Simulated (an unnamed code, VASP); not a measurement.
## Cross-check of Te2Pd between VASP and the unnamed code

Aim: how closely do two programs agree when they are given the same cell, functional and k mesh? The cell is taken from a series of runs on this material, whose earlier steps may have relaxed, scaled, displaced or heated it; both programs get it as it stands.

Method: plane waves, with VASP 6.6.1 beside it; LDA, in the unnamed code.

### Step 1. The structure

The cell holds 3 atoms: 1 Pd and 2 Te. Cell: a = 3.938 Å, b = 3.798 Å, c = 31.000 Å, α = 90.0°, β = 90.0°, γ = 121.2°. Vacuum lies along c.

### Step 2. VASP: zone-centre phonons, LDA

Second derivatives magnify differences that forces hide, and they need a tight electronic threshold.

Lines of VASP's logs that name or quote its potential files are left out.

The input, INCAR:

```
SYSTEM = Te2Pd
PREC = Accurate
ENCUT = 500
EDIFF = 1E-08
NELM = 120
ISMEAR = 1
SIGMA = 0.2
LREAL = .FALSE.
ALGO = Normal
GGA = PW92
NBANDS = 17
LASPH = .TRUE.
LORBIT = 11
LWAVE = .FALSE.
LCHARG = .FALSE.
ISIF = 2
IBRION = 8
GGA_COMPAT = .FALSE.
NELMDL = -8
KPAR = 2
```

The input, POSCAR:

```
Te2Pd
1.0
    3.9378981978      0.0000000000      0.0000000000
   -1.9689490989      3.2479236921      0.0000000000
    0.0000000000      0.0000000000     31.0000000000
Pd Te
1 2
Direct
    0.3270707931      0.6541415862      0.3225806452
    0.6697979368      0.3395958736      0.3705316101
    0.6697979368      0.3395958736      0.2746296802
```

The input, KPOINTS:

```
Automatic mesh
0
Gamma
15 15 1
0 0 0
```

The projector-augmented-wave data sets are Pd and Te (LDA family, release 64).

Launch:

```console
$ mpirun -np 2 vasp_std
```

Numbers of over 12 decimals in the logs are rounded to 6 here.

Log:

```text
[banner, memory and clock lines left out]
running    2 mpi-ranks, on    1 nodes
 distrk:  each k-point on    1 cores,    2 groups
 distr:  one band on    1 cores,    1 groups

 POSCAR found type information on POSCAR PdTe
 POSCAR found :  2 types and       3 ions
|                                                                             |
|               ----> ADVICE to this user running VASP <----                  |
|                                                                             |
|     You enforced a specific xc type in the INCAR file but a different       |
|     [... a line on the potential file left out ...]
|     I HOPE YOU KNOW WHAT YOU ARE DOING!                                     |
|                                                                             |

 LDA part: xc-table for (Slater(with rela. corr.)+PW92), standard interpolation
 POSCAR, INCAR and KPOINTS ok, starting setup
 FFT: planning ... GRIDC
 FFT: planning ... GRID_SOFT
 FFT: planning ... GRID
 WAVECAR not read
 entering main loop
       N       E                     dE             d eps       ncg     rms          rms(c)
DAV:   1     0.159657435618E+03    0.15966E+03   -0.63845E+03  2176   0.858E+02
DAV:   2     0.125894850088E+01   -0.15840E+03   -0.15035E+03  3308   0.157E+02
DAV:   3    -0.141458713237E+02   -0.15405E+02   -0.15274E+02  2642   0.599E+01
DAV:   4    -0.144871887820E+02   -0.34132E+00   -0.34052E+00  3448   0.102E+01
DAV:   5    -0.144910726977E+02   -0.38839E-02   -0.38837E-02  3461   0.107E+00
DAV:   6    -0.144911481679E+02   -0.75470E-04   -0.75470E-04  3503   0.100E-01
DAV:   7    -0.144911503248E+02   -0.21570E-05   -0.21570E-05  3502   0.163E-02
DAV:   8    -0.144911503905E+02   -0.65625E-07   -0.65740E-07  3516   0.212E-03    0.125E+01
DAV:   9    -0.142753455312E+02    0.21580E+00   -0.51737E-01  2665   0.670E+00    0.701E+00
DAV:  10    -0.142845083933E+02   -0.91629E-02   -0.81201E-01  2728   0.849E+00    0.229E+00
DAV:  11    -0.141834327085E+02    0.10108E+00   -0.43656E-01  2494   0.673E+00    0.541E-01
DAV:  12    -0.141848416692E+02   -0.14090E-02   -0.26355E-02  2829   0.942E-01    0.481E-01
DAV:  13    -0.141838727497E+02    0.96892E-03   -0.30767E-03  2811   0.548E-01    0.151E-01
DAV:  14    -0.141840275607E+02   -0.15481E-03   -0.44293E-04  2624   0.136E-01    0.904E-02
[...]
DAV:  26    -0.141848442711E+02   -0.94154E-06   -0.26549E-08  2079   0.114E-03    0.732E-04
DAV:  27    -0.141848444751E+02   -0.20399E-06   -0.43706E-09  2330   0.713E-04    0.284E-04
DAV:  28    -0.141848447913E+02   -0.31627E-06   -0.61618E-09  2226   0.477E-04    0.156E-04
DAV:  29    -0.141848448980E+02   -0.10662E-06   -0.10817E-09  2265   0.163E-04    0.179E-04
DAV:  30    -0.141848449811E+02   -0.83182E-07   -0.31895E-11  2058   0.131E-04    0.103E-04
DAV:  31    -0.141848450072E+02   -0.26077E-07    0.25332E-10  2213   0.133E-04    0.105E-05
DAV:  32    -0.141848450184E+02   -0.11166E-07    0.50444E-10  1775   0.377E-05    0.369E-05
DAV:  33    -0.141848450241E+02   -0.57610E-08    0.55279E-10  1991   0.232E-05
   1 F= -.14184845E+02 E0= -.14181985E+02  d E =-.858067E-02
 Linear response reoptimize wavefunctions to high precision
DAV:   1    -0.141848450257E+02   -0.15245E-08    0.57151E-10  2031   0.921E-06
DAV:   2    -0.141848450257E+02   -0.16371E-10    0.58150E-10  2076   0.248E-06
 Linear response DOF=           6
 Linear response progress:
  Degree of freedom:   1/  6
       N       E                     dE             d eps       ncg     rms          rms(c)
RMM:   1    -0.262358126702E+00   -0.26236E+00   -0.28577E-01  6853   0.340E+00
RMM:   2    -0.257606962728E+00    0.47512E-02   -0.67239E-03  5868   0.501E-01    0.152E-01
RMM:   3    -0.257851907450E+00   -0.24494E-03   -0.17755E-04  5824   0.928E-02    0.931E-02
RMM:   4    -0.258433441901E+00   -0.58153E-03   -0.25864E-04  6145   0.943E-02    0.160E-02
RMM:   5    -0.258369993169E+00    0.63449E-04   -0.63966E-06  6175   0.183E-02    0.973E-03
RMM:   6    -0.258312251957E+00    0.57741E-04   -0.47729E-06  6416   0.124E-02    0.166E-03
RMM:   7    -0.258319253307E+00   -0.70013E-05   -0.54036E-07  6473   0.442E-03    0.116E-03
RMM:   8    -0.258311134243E+00    0.81191E-05   -0.12361E-08  6594   0.897E-04    0.175E-04
RMM:   9    -0.258310744887E+00    0.38936E-06   -0.16053E-09  6745   0.296E-04    0.866E-05
RMM:  10    -0.258310635421E+00    0.10947E-06   -0.11464E-09  6818   0.105E-04    0.525E-05
RMM:  11    -0.258310541629E+00    0.93792E-07    0.26683E-09  6682   0.574E-05    0.195E-05
RMM:  12    -0.258310661269E+00   -0.11964E-06    0.78022E-09  6881   0.265E-05    0.520E-06
RMM:  13    -0.258310711759E+00   -0.50489E-07    0.55048E-09  6852   0.120E-05    0.203E-06
RMM:  14    -0.258310702517E+00    0.92414E-08    0.10152E-09  6323   0.552E-06    0.117E-06
 first order change of Fermi-energy   0.47103E-03
 force on displaced ion       1 direction 1 :  -6.949  -0.003   0.000
 Linear response progress:
  Degree of freedom:   2/  6
       N       E                     dE             d eps       ncg     rms          rms(c)
RMM:   1    -0.261510946636E+00   -0.26151E+00   -0.28183E-01  3922   0.340E+00
RMM:   2    -0.257625279704E+00    0.38857E-02   -0.65602E-03  3319   0.494E-01    0.153E-01
RMM:   3    -0.257848663969E+00   -0.22338E-03   -0.18856E-04  3315   0.957E-02    0.925E-02
[...]
RMM:  12    -0.258291128366E+00    0.68929E-08    0.74430E-09  3896   0.277E-05    0.107E-05
 first order change of Fermi-energy   0.10620E+00
 force on displaced ion       1 direction 2 :  -0.000  -6.651   0.000
 Linear response progress:
  Degree of freedom:   3/  6
       N       E                     dE             d eps       ncg     rms          rms(c)
RMM:   1    -0.281135966255E+00   -0.28114E+00   -0.26921E-01  4021   0.334E+00
RMM:   2    -0.276619897197E+00    0.45161E-02   -0.64177E-03  3322   0.521E-01    0.169E-01
RMM:   3    -0.276804907149E+00   -0.18501E-03   -0.17924E-04  3415   0.969E-02    0.966E-02
RMM:   4    -0.277207563454E+00   -0.40266E-03   -0.11558E-04  3644   0.578E-02    0.254E-02
RMM:   5    -0.277259914726E+00   -0.52351E-04   -0.30181E-05  3825   0.234E-02    0.705E-03
RMM:   6    -0.277248616890E+00    0.11298E-04   -0.24270E-06  3779   0.761E-03    0.426E-03
RMM:   7    -0.277223436465E+00    0.25180E-04   -0.17310E-06  3789   0.678E-03    0.142E-03
RMM:   8    -0.277230302214E+00   -0.68657E-05   -0.22658E-07  3745   0.289E-03    0.697E-04
RMM:   9    -0.277228524796E+00    0.17774E-05   -0.24030E-08  3847   0.901E-04    0.332E-04
RMM:  10    -0.277226907836E+00    0.16170E-05   -0.18953E-08  3849   0.426E-04    0.991E-05
RMM:  11    -0.277227084767E+00   -0.17693E-06   -0.13657E-08  3792   0.172E-04    0.329E-05
RMM:  12    -0.277227156367E+00   -0.71600E-07   -0.20793E-08  3941   0.615E-05    0.184E-05
RMM:  13    -0.277227168516E+00   -0.12150E-07   -0.24231E-08  3976   0.558E-05    0.115E-05
RMM:  14    -0.277227156356E+00    0.12161E-07    0.57088E-09  4022   0.194E-05    0.559E-06
RMM:  15    -0.277227150474E+00    0.58815E-08   -0.39741E-09  4035   0.211E-05    0.411E-06
 first order change of Fermi-energy   0.27286E-03
 force on displaced ion       1 direction 3 :  -0.000   0.000  -6.074
 Linear response progress:
  Degree of freedom:   4/  6
       N       E                     dE             d eps       ncg     rms          rms(c)
RMM:   1    -0.428016150311E-01   -0.42802E-01    0.27413E-02  9444   0.107E+00
RMM:   2    -0.419524554325E-01    0.84916E-03   -0.18921E-03  6235   0.239E-01    0.729E-02
RMM:   3    -0.418659800413E-01    0.86475E-04   -0.10743E-04  6152   0.609E-02    0.439E-02
RMM:   4    -0.417896128458E-01    0.76367E-04   -0.16355E-05  6604   0.222E-02    0.180E-02
RMM:   5    -0.417563858591E-01    0.33227E-04   -0.18864E-06  6745   0.796E-03    0.375E-03
RMM:   6    -0.417554918084E-01    0.89405E-06   -0.24551E-07  6886   0.327E-03    0.174E-03
RMM:   7    -0.417550084095E-01    0.48340E-06   -0.19220E-08  6920   0.864E-04    0.994E-04
RMM:   8    -0.417547345232E-01    0.27389E-06   -0.22253E-08  6926   0.277E-04    0.565E-04
RMM:   9    -0.417544074326E-01    0.32709E-06   -0.68089E-09  6848   0.251E-04    0.782E-05
RMM:  10    -0.417543379170E-01    0.69516E-07    0.47060E-09  6977   0.583E-05    0.285E-05
RMM:  11    -0.417543269454E-01    0.10972E-07    0.19669E-08  6892   0.335E-05    0.875E-06
RMM:  12    -0.417543265341E-01    0.41136E-09    0.72165E-09  7002   0.166E-05    0.455E-06
 first order change of Fermi-energy  -0.29092E-03
 force on displaced ion       2 direction 1 :  -4.020  -0.002   0.003
 Linear response progress:
  Degree of freedom:   5/  6
       N       E                     dE             d eps       ncg     rms          rms(c)
RMM:   1    -0.418189978837E-01   -0.41819E-01    0.23141E-02  5290   0.105E+00
RMM:   2    -0.409515269121E-01    0.86747E-03   -0.17827E-03  3502   0.234E-01    0.692E-02
RMM:   3    -0.408673782892E-01    0.84149E-04   -0.95181E-05  3557   0.581E-02    0.406E-02
RMM:   4    -0.407912113523E-01    0.76167E-04   -0.17635E-05  3745   0.228E-02    0.182E-02
RMM:   5    -0.407592934718E-01    0.31918E-04   -0.87729E-06  3846   0.165E-02    0.878E-03
RMM:   6    -0.407499276656E-01    0.93658E-05   -0.37128E-06  3846   0.891E-03    0.267E-03
RMM:   7    -0.407494169425E-01    0.51072E-06   -0.28901E-07  3900   0.216E-03    0.944E-04
RMM:   8    -0.407490508947E-01    0.36605E-06    0.58032E-08  3923   0.654E-04    0.523E-04
RMM:   9    -0.407488203694E-01    0.23053E-06   -0.38872E-08  3902   0.307E-04    0.296E-04
RMM:  10    -0.407484954196E-01    0.32495E-06    0.20429E-08  3884   0.231E-04    0.340E-05
RMM:  11    -0.407484595111E-01    0.35909E-07   -0.23547E-08  3972   0.493E-05    0.194E-05
RMM:  12    -0.407484413560E-01    0.18155E-07   -0.39992E-09  3911   0.312E-05    0.112E-05
RMM:  13    -0.407484502043E-01   -0.88483E-08   -0.19860E-08  3978   0.152E-05    0.536E-06
 first order change of Fermi-energy  -0.53430E-01
 force on displaced ion       2 direction 2 :   0.000  -3.841   0.059
 Linear response progress:
  Degree of freedom:   6/  6
       N       E                     dE             d eps       ncg     rms          rms(c)
RMM:   1    -0.782647125885E-01   -0.78265E-01    0.34981E-02  5062   0.103E+00
RMM:   2    -0.777462848857E-01    0.51843E-03   -0.16911E-03  3597   0.236E-01    0.186E-01
RMM:   3    -0.776637526871E-01    0.82532E-04   -0.28825E-04  3779   0.101E-01    0.112E-01
RMM:   4    -0.776623106027E-01    0.14421E-05   -0.33301E-04  3889   0.101E-01    0.740E-02
RMM:   5    -0.775833584851E-01    0.78952E-04   -0.12472E-04  3769   0.634E-02    0.142E-02
RMM:   6    -0.775762596276E-01    0.70989E-05   -0.31249E-06  3838   0.118E-02    0.916E-03
RMM:   7    -0.775645494943E-01    0.11710E-04   -0.88060E-07  3808   0.508E-03    0.167E-03
RMM:   8    -0.775657198221E-01   -0.11703E-05   -0.42132E-08  3877   0.181E-03    0.103E-03
RMM:   9    -0.775658422274E-01   -0.12241E-06   -0.10812E-07  3887   0.117E-03    0.635E-04
RMM:  10    -0.775652330366E-01    0.60919E-06    0.35401E-09  3895   0.348E-04    0.216E-04
RMM:  11    -0.775649223812E-01    0.31066E-06    0.22215E-08  3926   0.217E-04    0.148E-04
RMM:  12    -0.775643205847E-01    0.60180E-06    0.66848E-09  3950   0.290E-04    0.157E-04
RMM:  13    -0.775641374395E-01    0.18315E-06    0.10583E-07  4113   0.123E-04    0.921E-05
RMM:  14    -0.775639964882E-01    0.14095E-06    0.71629E-08  4061   0.108E-04    0.177E-05
RMM:  15    -0.775639778095E-01    0.18679E-07    0.33071E-08  4108   0.387E-05    0.186E-05
RMM:  16    -0.775639674262E-01    0.10383E-07   -0.30644E-08  4168   0.458E-05    0.241E-05
RMM:  17    -0.775639670375E-01    0.38870E-09    0.39203E-09  4045   0.127E-05    0.140E-05
 first order change of Fermi-energy  -0.14446E+01
 force on displaced ion       2 direction 3 :   0.000   0.044  -6.597
 Linear response finished
```

From OUTCAR (step 2):

```text
ion  position               nearest neighbor table
   1  0.327  0.654  0.323-   2 2.67   2 2.67   3 2.67   3 2.67   2 2.68   3 2.68
   2  0.670  0.340  0.371-   1 2.67   1 2.67   1 2.68   3 2.97
   3  0.670  0.340  0.275-   1 2.67   1 2.67   1 2.68   2 2.97

  LATTYP: Found a base centered orthorhombic cell.
 ALAT       =     3.9378981978
 B/A-ratio  =     1.6495721976
 C/A-ratio  =     7.8722197586

 Subroutine GETGRP returns: Found  4 space group operations
 (whereof  2 operations were pure point group operations)

The static configuration has the point symmetry C_1h.
 The point group associated with its full space group is C_2v.

 Found     64 irreducible k-points:

   k-points           NKPTS =     64   k-points in BZ     NKDIM =     64   number of bands    NBANDS=     17

   dimension x,y,z NGX =    30 NGY =   28 NGZ =  240
   dimension x,y,z NGXF=    60 NGYF=   56 NGZF=  480

   ENCUT  =  500.0 eV  36.75 Ry    6.06 a.u.   7.18  6.92 56.52*2*pi/ulx,y,z

   NELECT =      22.0000    total number of electrons

 k-points in reciprocal lattice and weights: Automatic mesh
   0.00000000  0.00000000  0.00000000       0.004
   0.06666667  0.00000000  0.00000000       0.018
   0.13333333  0.00000000  0.00000000       0.018
   0.20000000  0.00000000  0.00000000       0.018
   0.26666667  0.00000000  0.00000000       0.018
   0.33333333  0.00000000  0.00000000       0.018
   0.40000000  0.00000000  0.00000000       0.018
   0.46666667 -0.00000000  0.00000000       0.018
   0.00000000  0.06666667  0.00000000       0.009
[...]
0.00000000  0.46666667  0.00000000       0.009
   0.06666667  0.46666667  0.00000000       0.009

 average (electrostatic) potential at core
       1 -83.5339       2 -97.9581       3 -97.9581

  Total       -0.6624104      0.0946901      0.0840710      0.0000000      0.0000000      0.0000000
  in kB       -2.6767372      0.3826336      0.3397227      0.0000000      0.0000000      0.0000000
  external PRESSURE =      -0.6514603 kB  Pullay stress =       0.0000000 kB

  energy-cutoff  :      500.00
  volume of cell :      396.49
      direct lattice vectors                 reciprocal lattice vectors
     3.937898198  0.000000000  0.000000000     0.253942573  0.153944503  0.000000000
    -1.968949099  3.247923692  0.000000000     0.000000000  0.307889007  0.000000000
     0.000000000  0.000000000 31.000000000     0.000000000  0.000000000  0.032258065

 POSITION                                       TOTAL-FORCE (eV/Angst)
 -----------------------------------------------------------------------------------
      0.00000      2.12460     10.00000         0.000000     -0.002387      0.000000
      1.96895      1.10298     11.48648        -0.000000      0.001194      0.030426
      1.96895      1.10298      8.51352        -0.000000      0.001194     -0.030426
 -----------------------------------------------------------------------------------
    total drift:                               -0.000007      0.000967      0.000018

 Eigenvectors and eigenvalues of the dynamical matrix
 ----------------------------------------------------

   1 f  =    4.753706 THz    29.868417 2PiTHz  158.566573 cm-1    19.659741 meV
             X         Y         Z           dx          dy          dz
      0.000000  2.124602 10.000000    -0.840349    0.000000   -0.000000
      1.968949  1.102981 11.486480     0.383285   -0.000000    0.000000
      1.968949  1.102981  8.513520     0.383285    0.000000    0.000000

   2 f  =    4.656681 THz    29.258787 2PiTHz  155.330145 cm-1    19.258475 meV
             X         Y         Z           dx          dy          dz
      0.000000  2.124602 10.000000     0.000000    0.833316   -0.000000
      1.968949  1.102981 11.486480    -0.000000   -0.380682   -0.088731
      1.968949  1.102981  8.513520    -0.000000   -0.380682    0.088731

   3 f  =    4.448405 THz    27.950154 2PiTHz  148.382825 cm-1    18.397117 meV
             X         Y         Z           dx          dy          dz
      0.000000  2.124602 10.000000     0.000000   -0.000000   -0.839041
      1.968949  1.102981 11.486480    -0.000000   -0.039350    0.382696
      1.968949  1.102981  8.513520    -0.000000    0.039350    0.382696

   4 f  =    4.408156 THz    27.697259 2PiTHz  147.040246 cm-1    18.230659 meV
             X         Y         Z           dx          dy          dz
      0.000000  2.124602 10.000000    -0.000000   -0.105295   -0.000000
      1.968949  1.102981 11.486480     0.000000    0.048266   -0.701517
      1.968949  1.102981  8.513520     0.000000    0.048266    0.701517

   5 f  =    2.959886 THz    18.597515 2PiTHz   98.731185 cm-1    12.241101 meV
             X         Y         Z           dx          dy          dz
      0.000000  2.124602 10.000000    -0.000000   -0.000000    0.000000
      1.968949  1.102981 11.486480     0.707107   -0.000000   -0.000000
      1.968949  1.102981  8.513520    -0.707107    0.000000   -0.000000

   6 f  =    2.881452 THz    18.104700 2PiTHz   96.114909 cm-1    11.916725 meV
             X         Y         Z           dx          dy          dz
      0.000000  2.124602 10.000000     0.000000    0.000000   -0.046844
      1.968949  1.102981 11.486480     0.000000    0.706011    0.021242
      1.968949  1.102981  8.513520    -0.000000   -0.706011    0.021242

   7 f/i=    0.001362 THz     0.008561 2PiTHz    0.045447 cm-1     0.005635 meV
             X         Y         Z           dx          dy          dz
      0.000000  2.124602 10.000000    -0.000000    0.542676   -0.000000
      1.968949  1.102981 11.486480    -0.000000    0.593929    0.000137
      1.968949  1.102981  8.513520    -0.000000    0.593929   -0.000137

   8 f/i=    0.002319 THz     0.014570 2PiTHz    0.077349 cm-1     0.009590 meV
             X         Y         Z           dx          dy          dz
      0.000000  2.124602 10.000000     0.000000    0.000000    0.542047
      1.968949  1.102981 11.486480     0.000000    0.000104    0.594216
      1.968949  1.102981  8.513520     0.000000   -0.000104    0.594216

   9 f/i=    0.002466 THz     0.015494 2PiTHz    0.082256 cm-1     0.010198 meV
             X         Y         Z           dx          dy          dz
      0.000000  2.124602 10.000000     0.542046    0.000000   -0.000000
      1.968949  1.102981 11.486480     0.594216    0.000000   -0.000000
      1.968949  1.102981  8.513520     0.594216    0.000000   -0.000000

 ELASTIC MODULI CONTR FROM IONIC RELAXATION (kBar)
 Direction    XX          YY          ZZ          XY          YZ          ZX
 --------------------------------------------------------------------------------
 XX        -176.9827   -103.8111   -162.2796      0.0000      0.0000      0.0000
 YY        -103.8111   -176.1536   -156.0408     -0.0000     -0.0000      0.0000
 ZZ        -162.2796   -156.0408   -180.9265      0.0000      0.0000      0.0000
 XY           0.0000     -0.0000      0.0000    -50.3935     -0.0000      0.0000
 YZ           0.0000     -0.0000      0.0000     -0.0000    -77.0414     -0.0000
 ZX           0.0000      0.0000      0.0000      0.0000     -0.0000    -67.2872
 --------------------------------------------------------------------------------
```

(Part 1 of 2 ends here.)

[Lines on the potential files, build, host, timing and source positions are cut from VASP's logs without a mark.]

[Logs are printed without paths, hosts, clocks, repeated set-up lines and the standing remarks that a program may print on its own settings, such as how far it seeks lower states.]

[Hosts, paths, dates, database ids (printed as entryN), source tags and the programs' standing remarks are cut or masked in the printed files.]

[VASP runs that did not converge can be left out without a line of their own.]
